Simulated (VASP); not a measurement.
# GdCd (Pm-3m) in VASP: further runs, part 2 of 2

VASP 6.6.1. Earlier steps stand in the parts before.

## (3) Single point, PBEsol, collinear spin, ferromagnetic start (25.64 Å³/atom)

This run uses another cell than the first one, of 25.64 Å³/atom.

INCAR

```
SYSTEM = GdCd
ALGO = Normal
EDIFF = 1E-6
ENCUT = 520
GGA = PS
ISIF = 2
ISMEAR = 0
ISPIN = 2
LASPH = .TRUE.
LCHARG = .FALSE.
LMAXMIX = 6
LORBIT = 11
LREAL = .FALSE.
LWAVE = .FALSE.
MAGMOM = 7.85 0
NBANDS = 26
NELM = 150
PREC = Accurate
SIGMA = 0.05
```

KPOINTS

```
k-points
0
G
  8 8 8
  0 0 0
```

POSCAR

```
GdCd
1.0
    3.7152589112      0.0000000000      0.0000000000
    0.0000000000      3.7152589112      0.0000000000
    0.0000000000      0.0000000000      3.7152589112
Gd Cd
1 1
Direct
    0.0000000000      0.0000000000      0.0000000000
    0.5000000000      0.5000000000      0.5000000000
```

Potentials or basis: VASP PAW PBE potentials, release 64 (Gd, Cd).

Launch:

```console
cat potpaw_PBE.64/Gd/POTCAR potpaw_PBE.64/Cd/POTCAR > POTCAR
mpirun -np 1 vasp_std > vasp.out
```

OUTCAR:

```text
SYSTEM = GdCd
   EDIFF = 1E-6
   ENCUT = 520
   GGA = PS
   ISIF = 2
   ISMEAR = 0
   ISPIN = 2
   LASPH = .TRUE.
   LORBIT = 11
   LREAL = .FALSE.
   NELM = 150
   PREC = Accurate

 ion  position               nearest neighbor table
   1  0.000  0.000  0.000-   2 3.22   2 3.22   2 3.22   2 3.22   2 3.22   2 3.22   2 3.22   2 3.22

   2  0.500  0.500  0.500-   1 3.22   1 3.22   1 3.22   1 3.22   1 3.22   1 3.22   1 3.22   1 3.22

  LATTYP: Found a simple cubic cell.
 ALAT       =     3.7152589112

  Lattice vectors:

 A1 = (   3.7152589112,   0.0000000000,   0.0000000000)
 A2 = (   0.0000000000,   3.7152589112,   0.0000000000)
 A3 = (   0.0000000000,   0.0000000000,   3.7152589112)

Analysis of symmetry for initial positions (statically):
=====================================================================
 Subroutine PRICEL returns:
 Original cell was already a primitive cell.

 Routine SETGRP: Setting up the symmetry group for a
 simple cubic supercell.

 Subroutine GETGRP returns: Found 48 space group operations
 (whereof 48 operations were pure point group operations)
 out of a pool of 48 trial point group operations.

The static configuration has the point symmetry O_h .

Analysis of symmetry for dynamics (positions and initial velocities):
=====================================================================
 Subroutine PRICEL returns:
 Original cell was already a primitive cell.

 Routine SETGRP: Setting up the symmetry group for a
 simple cubic supercell.

 Subroutine GETGRP returns: Found 48 space group operations
 (whereof 48 operations were pure point group operations)
 out of a pool of 48 trial point group operations.

The dynamic configuration has the point symmetry O_h .

Analysis of structural, dynamic, and magnetic symmetry:
=====================================================================
 Subroutine PRICEL returns:
 Original cell was already a primitive cell.

 Routine SETGRP: Setting up the symmetry group for a
 simple cubic supercell.

 Subroutine GETGRP returns: Found 48 space group operations
 (whereof 48 operations were pure point group operations)
 out of a pool of 48 trial point group operations.

The overall configuration has the point symmetry O_h .

 Subroutine INISYM returns: Found 48 space group operations
 (whereof 48 operations are pure point group operations),
 and found     1 'primitive' translations

----------------------------------------------------------------------------------------

                                     Primitive cell

  volume of cell :      51.2823

  direct lattice vectors                    reciprocal lattice vectors
     3.715258911  0.000000000  0.000000000     0.269160245  0.000000000  0.000000000
     0.000000000  3.715258911  0.000000000     0.000000000  0.269160245  0.000000000
     0.000000000  0.000000000  3.715258911     0.000000000  0.000000000  0.269160245

  length of vectors
     3.715258911  3.715258911  3.715258911     0.269160245  0.269160245  0.269160245

  position of ions in fractional coordinates (direct lattice)
[... 71 lines left out ...]
   ISTART =      0    job   : 0-new  1-cont  2-samecut
   ICHARG =      2    charge: 1-file 2-atom 10-const
   ISPIN  =      2    spin polarized calculation?
   LNONCOLLINEAR =      F non collinear calculations
   LSORBIT =      F    spin-orbit coupling
   LASPH  =      T    aspherical Exc in radial PAW
   ENCUT  =  520.0 eV  38.22 Ry    6.18 a.u.   6.91  6.91  6.91*2*pi/ulx,y,z
   NELM   =    150;   NELMIN=  2; NELMDL= -5     # of ELM steps
   EDIFF  = 0.1E-05   stopping-criterion for ELM
   LREAL  =      F    real-space projection
   EDIFFG = 0.1E-04   stopping-criterion for IOM
   NSW    =      0    number of steps for IOM
   IBRION =     -1    ionic relax: 0-MD 1-quasi-New 2-CG
   NFREE  =      0    steps in history (QN), initial steepest desc. (CG)
   ISIF   =      2    stress and relaxation
   ISYM   =      2    0-nonsym 1-usesym 2-fastsym
   POTIM  = 0.5000    time-step for ionic-motion
   TEBEG  =    0.0;   TEEND  =   0.0 temperature during run
   PSTRESS=    0.0 pullay stress
   NELECT =      30.0000    total number of electrons
   NUPDOWN=      -1.0000    fix difference up-down
   EMIN   =  10.00;   EMAX   =-10.00  energy-range for DOS
   EFERMI =   0.00;   METHOD = LEGACY
   ISMEAR =     0;   SIGMA  =   0.05  broadening in eV -4-tet -1-fermi 0-gaus
   EFERMI_NEDOS =   21; number of points for ismear=-14 and -15
   IALGO  =     38    algorithm
   IMIX   =      4    mixing-type and parameters
     AMIX     =   0.40;   BMIX     =  1.00
     AMIX_MAG =   1.60;   BMIX_MAG =  1.00
  volume/ion in A,a.u.               =      25.64       173.03
  Fermi-wavevector in a.u.,A,eV,Ry     =   1.369177  2.587369 25.506091  1.874645
  Thomas-Fermi vector in A             =   2.495075
   LORBIT       =     11    0 simple, 1 ext, 2 COOP (PROOUT), +10 PAW based schemes
   GGA     = PS    functional components
   LHFCALC =     F    Hartree Fock is set to
   AEXX    =    0.0000 exact exchange contribution
   IVDW    =     0    specifies the selected vdW correction
   LEPSILON=     F    determine dielectric tensor
   LRPA    =     F    only Hartree local field effects (RPA)
 spin polarized calculation
 Gauss-broadening in eV      SIGMA  =   0.05
  energy-cutoff  :      520.00
  volume of cell :       51.28
 maximum number of plane-waves:      1406
 NGX is ok and might be reduce to    28
   NGX = 13   NGY = 13   NGZ = 13

 number of electron      29.9999998 magnetization       7.4443416

 Free energy of the ion-electron system (eV)
  ---------------------------------------------------
  ext. energy  EPLUGINS =         0.00000000
  ---------------------------------------------------
  free energy    TOTEN  =       -13.95130593 eV

  energy without entropy =      -13.94889072  energy(sigma->0) =      -13.95009832

 E-fermi :   2.9882     XC(G=0): -10.8605

 val. band max:        2.9820153274   @ k =   0.5000   0.5000   0.3750
 cond. band min:       3.0007103394   @ k =   0.3750   0.1250   0.0000
 fundamental gap:      0.0186950120
 Fermi energy:         2.9881708626

 spin component 1

 k-point     1 :       0.0000    0.0000    0.0000
  band No.  band energies     occupation
      1     -42.2093      1.00000
      2     -19.4882      1.00000
      3     -19.4882      1.00000
      4     -19.4882      1.00000
      5      -5.7134      1.00000
      6      -5.7134      1.00000
[... 685 lines left out ...]
     25       9.8090      0.00000
     26      11.9132      0.00000

 [... further k-points ...]

 spin component 2

 k-point     1 :       0.0000    0.0000    0.0000
  band No.  band energies     occupation
      1     -39.0334      1.00000
      2     -17.1579      1.00000
      3     -17.1579      1.00000
      4     -17.1579      1.00000
      5      -5.6840      1.00000
      6      -5.6840      1.00000
[... 685 lines left out ...]
     25      10.8941      0.00000
     26      12.6605      0.00000

 [... further k-points ...]

------------------------ aborting loop because EDIFF is reached ----------------------------------------

  FORCE on cell =-STRESS in cart. coord.  units (eV):
  Direction    XX          YY          ZZ          XY          YZ          ZX
  --------------------------------------------------------------------------------------
  -------------------------------------------------------------------------------------
  Total        0.0164054      0.0164054      0.0164054      0.0000000      0.0000000     -0.0000000
  in kB        0.5125415      0.5125415      0.5125415      0.0000000      0.0000000     -0.0000000
  external PRESSURE =       0.5125415 kB  Pullay stress =       0.0000000 kB

 VOLUME and BASIS-vectors are now :
 -----------------------------------------------------------------------------
  energy-cutoff  :      520.00
  volume of cell :       51.28
      direct lattice vectors                 reciprocal lattice vectors
     3.715258911  0.000000000  0.000000000     0.269160245  0.000000000  0.000000000
     0.000000000  3.715258911  0.000000000     0.000000000  0.269160245  0.000000000
     0.000000000  0.000000000  3.715258911     0.000000000  0.000000000  0.269160245

 POSITION                                       TOTAL-FORCE (eV/Angst)
 -----------------------------------------------------------------------------------
      0.00000      0.00000      0.00000         0.000000      0.000000      0.000000
      1.85763      1.85763      1.85763         0.000000      0.000000      0.000000
 -----------------------------------------------------------------------------------
    total drift:                               -0.000000      0.000000      0.000000

  FREE ENERGIE OF THE ION-ELECTRON SYSTEM (eV)
  ---------------------------------------------------
  free  energy   TOTEN  =       -13.9513059298 eV

  energy  without entropy=      -13.9488907162  energy(sigma->0) =      -13.95009832

 total charge

# of ion       s       p       d       f       tot
--------------------------------------------------
    1        2.046   5.575   0.543   7.011  15.176
    2        0.610   0.360   9.432   0.000  10.401
--------------------------------------------------
tot          2.656   5.935   9.975   7.011  25.577

 magnetization (x)

# of ion       s       p       d       f       tot
--------------------------------------------------
    1        0.001  -0.059   0.187   6.785   6.915
    2       -0.022   0.020   0.012   0.000   0.009
--------------------------------------------------
tot         -0.021  -0.039   0.199   6.785   6.924
```

OSZICAR:

```text
N       E                     dE             d eps       ncg     rms          rms(c)
DAV:   1     0.195438597494E+03    0.19544E+03   -0.11800E+04  5096   0.599E+03
DAV:   2     0.143444199483E+02   -0.18109E+03   -0.15259E+03  4826   0.449E+02
[... 27 lines left out ...]
DAV:  30    -0.139514669365E+02   -0.35137E-04   -0.17374E-05  5936   0.880E-02    0.203E+00
DAV:  31    -0.139514806072E+02   -0.13671E-04   -0.50565E-06  5488   0.435E-02    0.193E+00
DAV:  32    -0.139514595834E+02    0.21024E-04   -0.46533E-06  5218   0.396E-02    0.161E+00
DAV:  33    -0.139513187898E+02    0.14079E-03   -0.22402E-04  4814   0.415E-01    0.772E-01
DAV:  34    -0.139513073852E+02    0.11405E-04   -0.52867E-05  6194   0.137E-01    0.297E-01
DAV:  35    -0.139513061932E+02    0.11920E-05   -0.71428E-06  5292   0.389E-02    0.983E-02
DAV:  36    -0.139513059298E+02    0.26345E-06   -0.67627E-07  2574   0.125E-02
   1 F= -.13951306E+02 E0= -.13950098E+02  d E =-.241521E-02  mag=     7.4437
```

Run time: 3.8 min. Hardware: 1 thread of Intel Xeon Platinum 8488C (Sapphire Rapids), shared host; peak memory 0.23 GiB.

Results:

```yaml
Free_energy: -13.9513 eV
Pressure: 0.1 GPa
Net_moment: 7.44 μB per cell
Site_moments: Gd +6.92; Cd +0.01 μB
Valence_electrons_inside_the_program's_atomic_spheres: Gd 15.18; Cd 10.40
```

Levels at points of the mesh, in eV from the Fermi level:
Spin up:
| k point | band 15 | band 16 | band 17 | band 18 | band 19 | band 20 | band 21 | band 22 | band 23 | band 24 |
| --- | --- | --- | --- | --- | --- | --- | --- | --- | --- | --- |
| (0.00, 0.00, 0.00) | -4.67 | -4.67 | -4.64 | -0.25 | -0.25 | 3.97 | 3.97 | 3.97 | 4.81 | 4.81 |
| (0.50, 0.00, 0.00) | -4.62 | -4.62 | -3.69 | -3.58 | -0.11 | 1.11 | 1.11 | 3.91 | 5.15 | 8.16 |
| (0.50, 0.50, 0.00) | -4.62 | -4.62 | -3.74 | -0.10 | -0.10 | -0.08 | 2.63 | 2.63 | 5.17 | 6.61 |
| (0.50, 0.50, 0.50) | -4.62 | -4.62 | -1.97 | -1.97 | -1.97 | 0.21 | 5.21 | 5.21 | 5.21 | 5.32 |
Spin down:
```csv
k point,band 9,band 10,band 11,band 12,band 13,band 14
"(0.00, 0.00, 0.00)",-8.39,-6.58,0.53,0.53,0.53,0.53
"(0.50, 0.00, 0.00)",-8.35,-3.47,-3.00,0.48,0.53,0.58
"(0.50, 0.50, 0.00)",-8.15,-3.48,-0.03,-0.03,0.51,0.55
"(0.50, 0.50, 0.50)",-8.15,-1.52,-1.52,-1.52,-0.65,0.56
```

Caveat: the PAW data sets were made with another functional, which shifts forces and pressure a little; spin-orbit coupling is left out, which moves the levels of the heavy elements; semilocal functionals describe open f shells poorly, which spoils levels, moments and volumes.

## (4) Single point, PBEsol+D3(BJ), collinear spin, ferromagnetic start

This run uses another cell than the first one, of 25.64 Å³/atom.

INCAR

```
PREC = Accurate ; ENCUT = 520
EDIFF = 1E-6 ; ISMEAR = 0
SIGMA = 0.05 ; LREAL = False
LASPH = True ; NELM = 150
ALGO = Normal ; ISIF = 2
LWAVE = False ; LCHARG = True
ISPIN = 2 ; MAGMOM = 7 0
LORBIT = 11 ; LMAXMIX = 6
GGA = PS ; IVDW = 12
LELF = True ; LVHAR = True
NBANDS = 26
```

KPOINTS

```
Automatic mesh
0
Gamma
  8 8 8
  0.5 0.5 0.5
```

POSCAR is that of step 3.

Potentials or basis: VASP PAW PBE potentials, release 64 (Gd, Cd).

Launch:

```console
cat potpaw_PBE.64/Gd/POTCAR potpaw_PBE.64/Cd/POTCAR > POTCAR
mpirun -np 1 vasp_std > vasp.out
```

OUTCAR:

```text
PREC = Accurate
   ENCUT = 520
   EDIFF = 1E-6
   ISMEAR = 0
   LREAL = False
   LASPH = True
   NELM = 150
   ISIF = 2
   ISPIN = 2
   LORBIT = 11
   GGA = PS
   IVDW = 12
 IVDW          = 12

 ion  position               nearest neighbor table
   1  0.000  0.000  0.000-   2 3.22   2 3.22   2 3.22   2 3.22   2 3.22   2 3.22   2 3.22   2 3.22

   2  0.500  0.500  0.500-   1 3.22   1 3.22   1 3.22   1 3.22   1 3.22   1 3.22   1 3.22   1 3.22

  LATTYP: Found a simple cubic cell.
 ALAT       =     3.7152589112

[... 1375 lines left out ...]

 VOLUME and BASIS-vectors are now :
 -----------------------------------------------------------------------------
  energy-cutoff  :      520.00
  volume of cell :       51.28
      direct lattice vectors                 reciprocal lattice vectors
     3.715258911  0.000000000  0.000000000     0.269160245  0.000000000  0.000000000
     0.000000000  3.715258911  0.000000000     0.000000000  0.269160245  0.000000000
     0.000000000  0.000000000  3.715258911     0.000000000  0.000000000  0.269160245

 POSITION                                       TOTAL-FORCE (eV/Angst)
 -----------------------------------------------------------------------------------
      0.00000      0.00000      0.00000         0.000000      0.000000      0.000000
      1.85763      1.85763      1.85763         0.000000      0.000000      0.000000
 -----------------------------------------------------------------------------------
    total drift:                               -0.000000      0.000000      0.000000

  FREE ENERGIE OF THE ION-ELECTRON SYSTEM (eV)
  ---------------------------------------------------
  free  energy   TOTEN  =       -14.9419035148 eV

  energy  without entropy=      -14.9388934586  energy(sigma->0) =      -14.94039849

 total charge

# of ion       s       p       d       f       tot
--------------------------------------------------
    1        2.045   5.572   0.553   7.031  15.201
    2        0.608   0.353   9.431   0.000  10.392
--------------------------------------------------
tot          2.653   5.925   9.984   7.031  25.594

 magnetization (x)

# of ion       s       p       d       f       tot
--------------------------------------------------
    1        0.002  -0.060   0.214   6.771   6.927
    2       -0.021   0.020   0.013   0.000   0.011
--------------------------------------------------
tot         -0.020  -0.040   0.227   6.771   6.938
```

OSZICAR:

```text
N       E                     dE             d eps       ncg     rms          rms(c)
DAV:   1     0.191016886588E+03    0.19102E+03   -0.11707E+04  2922   0.589E+03
DAV:   2     0.139367442165E+02   -0.17708E+03   -0.14993E+03  2728   0.437E+02
DAV:   3    -0.965549332161E+01   -0.23592E+02   -0.22937E+02  3098   0.133E+02
DAV:   4    -0.119459019780E+02   -0.22904E+01   -0.22751E+01  4060   0.317E+01
DAV:   5    -0.120546203701E+02   -0.10872E+00   -0.10853E+00  3660   0.729E+00    0.408E+01
DAV:   6    -0.165376731432E+02   -0.44831E+01   -0.16008E+01  2796   0.105E+02    0.715E+01
DAV:   7    -0.142108040363E+02    0.23269E+01   -0.51547E+00  2784   0.623E+01    0.239E+01
DAV:   8    -0.139764150562E+02    0.23439E+00   -0.81586E-01  2674   0.235E+01    0.159E+01
DAV:   9    -0.158000225835E+02   -0.18236E+01   -0.77496E+00  2528   0.421E+01    0.407E+01
DAV:  10    -0.139462850015E+02    0.18537E+01   -0.15317E+00  2610   0.327E+01    0.808E+00
DAV:  11    -0.139655455532E+02   -0.19261E-01   -0.10040E-01  3568   0.336E+00    0.564E+00
DAV:  12    -0.139692834093E+02   -0.37379E-02   -0.59043E-03  3736   0.904E-01    0.413E+00
DAV:  13    -0.139711022961E+02   -0.18189E-02   -0.59222E-04  3416   0.515E-01    0.339E+00
DAV:  14    -0.139722173111E+02   -0.11150E-02   -0.10943E-03  3144   0.556E-01    0.132E+00
DAV:  15    -0.139704588438E+02    0.17585E-02   -0.87363E-04  3280   0.705E-01    0.109E+00
DAV:  16    -0.139670814066E+02    0.33774E-02   -0.21278E-03  2774   0.122E+00    0.847E-01
DAV:  17    -0.139674577340E+02   -0.37633E-03   -0.22806E-04  3646   0.189E-01    0.101E+00
DAV:  18    -0.139674570606E+02    0.67342E-06   -0.67732E-06  2352   0.121E-02
   1 F= -.14941904E+02 E0= -.14940398E+02  d E =-.301006E-02  mag=     7.5734
```

stdout:

```text
POSCAR found type information on POSCAR GdCd
 POSCAR found :  2 types and       2 ions
 scaLAPACK will be used
 -----------------------------------------------------------------------------
|                                                                             |
|                                                                             |
|     You enforced a specific xc type in the INCAR file but a different       |
|     I HOPE YOU KNOW WHAT YOU ARE DOING!                                     |
|                                                                             |
 -----------------------------------------------------------------------------

 LDA part: xc-table for (Slater+PW92), standard interpolation
 POSCAR, INCAR and KPOINTS ok, starting setup
 FFT: planning ... GRIDC
 FFT: planning ... GRID_SOFT
 FFT: planning ... GRID
 WAVECAR not read
 entering main loop
```

Run time: 72 s. Hardware: 1 thread of Intel Xeon Platinum 8488C (Sapphire Rapids), shared host; peak memory 0.21 GiB.

What came out:

```yaml
Free_energy: -14.9419 eV
Pressure: 1.7 GPa
Net_moment: 7.57 μB per cell
Site_moments: Gd +6.93; Cd +0.01 μB
Valence_electrons_inside_the_program's_atomic_spheres: Gd 15.20; Cd 10.39
Dispersion_energy_per_atom: -0.487 eV
```

Levels at points of the mesh, in eV from the Fermi level:
Spin up:
| k point | band 17 | band 18 | band 19 | band 20 | band 21 | band 22 |
| --- | --- | --- | --- | --- | --- | --- |
| (0.06, 0.06, 0.06) | -4.82 | -0.26 | -0.26 | 2.91 | 3.51 | 3.51 |
Spin down:
```tsv
k point	band 8	band 9	band 10	band 11	band 12	band 13	band 14	band 15
(0.06, 0.06, 0.06)	-8.39	-8.38	-6.37	0.41	0.41	0.41	0.42	0.43
```

Caveat: three body term missing; the PAW data sets were made with another functional, which shifts forces and pressure a little; spin-orbit coupling is left out, which moves the levels of the heavy elements; semilocal functionals describe open f shells poorly, which spoils levels, moments and volumes.

## (5) Summary

| level | cell | k mesh | gap on the mesh (eV) | pressure (GPa) | moment (μB) |
| --- | --- | --- | --- | --- | --- |
| PBEsol | a = 3.690 Å, 2 atoms | 8 × 8 × 8 | none | 1.2 | 7.45 |
| PBEsol | a = 3.715 Å, 2 atoms | 8 × 8 × 8 | none | 0.1 | 7.44 |
| PBEsol+D3(BJ) | a = 3.715 Å, 2 atoms | 8 × 8 × 8, shifted | none | 1.7 | 7.57 |

Alike in all rows: task single point; potentials or basis VASP PAW PBE potentials, release 64 (Gd, Cd); spin collinear, ferromagnetic start; cutoff (eV) 520; smearing gaussian 0.05 eV.

Caveats: the PAW data sets were made with another functional, which shifts forces and pressure a little; spin-orbit coupling is left out, which moves the levels of the heavy elements; semilocal functionals describe open f shells poorly, which spoils levels, moments and volumes; three body term missing (at least some runs).

Absolute energies hang on the potentials; compare differences alone.

The gap in the log of VASP goes by the Fermi energy; the results here count the filled bands.